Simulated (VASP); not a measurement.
Level of theory: vdW-DF-cx, VASP's PBE PAW potentials (set 64) (plane waves; VASP). For the first row: Settings: 520 eV cut-off, 13×13×10 Γ-centred mesh, first-order Methfessel-Paxton smearing of 0.10 eV, potentials Fe Pt.

```csv
system,energy (eV/atom)
FePt (L1_0),-5.2733
Fe (bcc),-6.1195
Pt (fcc),-4.0209
```

The references are the elements' solids at the same level; no temperature or zero-point terms are added.  Spin-orbit coupling is left out, which shifts such energies by up to tenths of an eV for the heavy elements here.

### Question
What is the formation energy per atom of FePt?

### Answer
The references average (1×(-6.1195) + 1×(-4.0209))/2 = -5.0702 eV, so the formation energy is -5.2733 − (-5.0702) = -0.203 eV/atom.
